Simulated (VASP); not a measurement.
Data:

```xyz
5
Lattice="2.9294 1.6913 2.4021 -2.9294 1.6913 2.4021 0.0000 -3.3826 2.4021" Properties=species:S:1:pos:R:3 pbc="T T T"
K      0.0000     0.0000     7.1106
Nb     0.0000     0.0000     3.5811
O      1.4600     0.8429     4.5875
O     -1.4600     0.8429     4.5875
O      0.0000    -1.6859     4.5875
```

Computed with PBEsol GGA, VASP's PBE PAW potentials (set 64) (plane waves; VASP). Settings: 400 eV cut-off, 7×7×7 Γ-centred mesh, Fermi-Dirac smearing of 0.050 eV, potentials K_sv Nb_sv O.

Task: Give the energies of bands 12 to 23 at the high-symmetry points, in eV from the valence-band maximum.

Result: 
```tsv
band	Γ	T	H2	L	S0	F
12	-2.24	-4.70	-4.70	-4.65	-4.72	-4.72
13	-2.19	-4.70	-4.70	-2.48	-4.52	-4.52
14	-2.19	-4.29	-4.29	-2.46	-3.94	-3.94
15	-1.21	-3.52	-3.52	-1.95	-2.61	-2.61
16	-1.21	-3.52	-3.52	-1.95	-2.51	-2.51
17	-1.11	-3.43	-3.43	-1.78	-1.49	-1.49
18	-0.91	-0.02	-0.02	-1.31	-1.29	-1.29
19	-0.91	-0.02	-0.02	-1.19	-1.25	-1.25
20	-0.89	0.00	0.00	-0.93	-0.04	-0.04
21	1.96	4.54	4.54	2.09	3.84	3.84
22	1.96	4.76	4.76	3.76	3.85	3.85
23	2.15	4.76	4.76	3.90	4.64	4.64
```

The gap is indirect, 1.95 eV, from the valence maximum at T to the conduction minimum at Γ.

The structure comes from a computed database's KNbO3 entry (R3m); how it stands against other phases isn't given here. The cell was not relaxed at this level.
